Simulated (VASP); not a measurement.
Data:

```
CELL_PARAMETERS angstrom
      4.55356     0.00000     0.00000
      0.00000     4.55356     0.00000
      0.00000     0.00000     2.92366
ATOMIC_POSITIONS crystal
  Ti 0.00000 0.00000 0.00000
  Ti 0.50000 0.50000 0.50000
  O  0.30400 0.30400 0.00000
  O  0.80400 0.19600 0.50000
  O  0.19600 0.80400 0.50000
  O  0.69600 0.69600 0.00000
```

Computed with LDA (Ceperley-Alder, Perdew-Zunger), VASP's LDA PAW potentials (set 64) (plane waves; VASP). Settings: 600 eV cut-off, 8×8×10 Γ-centred mesh, Gaussian smearing of 0.050 eV, potentials Ti_sv O.

Each row applies one change to this cell, which was relaxed at other settings and keeps the small stress of the first row; at a fixed cut-off the stress holds a Pulay part, so it need not integrate to ΔE exactly. Stress is in GPa, positive when the cell is compressed; gaps are those on the k-mesh, and 0.00 means metallic.

| change | ΔE (meV/atom) | σxx | σyy | σzz | largest shear component, with its sign (GPa) | largest force (eV/Å) | gap (eV) |
|---|---|---|---|---|---|---|---|
| none | 0.0 | -0.19 | -0.19 | -0.35 | 0.00 | 0.015 | 1.82 |
| atom 6 (O) moved by 0.020 Å along x | 0.4 | -0.41 | -0.27 | -0.58 | 0.10 | 0.266 | 1.79 |
| atom 6 (O) moved by -0.020 Å along x | 0.4 | 0.03 | -0.09 | -0.07 | -0.08 | 0.294 | 1.84 |
| atom 6 (O) moved by 0.040 Å along x | 1.6 | -0.61 | -0.31 | -0.76 | 0.24 | 0.549 | 1.77 |
| atom 6 (O) moved by -0.040 Å along x | 1.7 | 0.26 | 0.04 | 0.23 | -0.12 | 0.571 | 1.86 |
| atom 6 (O) moved by 0.070 Å along x | 4.9 | -0.87 | -0.28 | -0.94 | 0.49 | 0.980 | 1.70 |
| atom 6 (O) moved by -0.070 Å along x | 5.0 | 0.65 | 0.32 | 0.79 | -0.15 | 0.981 | 1.87 |
| atom 6 (O) moved by 0.100 Å along x | 10.1 | -1.08 | -0.17 | -1.03 | 0.82 | 1.417 | 1.64 |
| atom 6 (O) moved by -0.100 Å along x | 10.2 | 1.06 | 0.67 | 1.45 | -0.13 | 1.388 | 1.88 |
| atom 6 (O) moved by 0.140 Å along x | [?] | [?] | [?] | [?] | [?] | [?] | [?] |
| atom 6 (O) moved by -0.140 Å along x | [?] | [?] | [?] | [?] | [?] | [?] | [?] |
| atom 6 (O) moved by 0.180 Å along x | 33.3 | -1.42 | 0.61 | -0.78 | 2.08 | 2.623 | 1.51 |
| atom 6 (O) moved by -0.180 Å along x | 32.2 | 2.23 | 1.90 | 3.65 | 0.12 | 2.447 | 1.90 |

Question: What belongs in the gaps?

Answer: 
- atom 6 (O) moved by 0.140 Å along x, ΔE (meV/atom): 20.0
- atom 6 (O) moved by 0.140 Å along x, σxx: -1.30
- atom 6 (O) moved by 0.140 Å along x, σyy: 0.13
- atom 6 (O) moved by 0.140 Å along x, σzz: -0.99
- atom 6 (O) moved by 0.140 Å along x, largest shear component, with its sign (GPa): 1.38
- atom 6 (O) moved by 0.140 Å along x, largest force (eV/Å): 2.012
- atom 6 (O) moved by 0.140 Å along x, gap (eV): 1.57
- atom 6 (O) moved by -0.140 Å along x, ΔE (meV/atom): 19.7
- atom 6 (O) moved by -0.140 Å along x, σxx: 1.62
- atom 6 (O) moved by -0.140 Å along x, σyy: 1.22
- atom 6 (O) moved by -0.140 Å along x, σzz: 2.47
- atom 6 (O) moved by -0.140 Å along x, largest shear component, with its sign (GPa): -0.04
- atom 6 (O) moved by -0.140 Å along x, largest force (eV/Å): 1.922
- atom 6 (O) moved by -0.140 Å along x, gap (eV): 1.89

Failed runs are left out, and for metals the shear rows, which the mesh's noise covers.

The compound is TiO2 in the rutile structure.
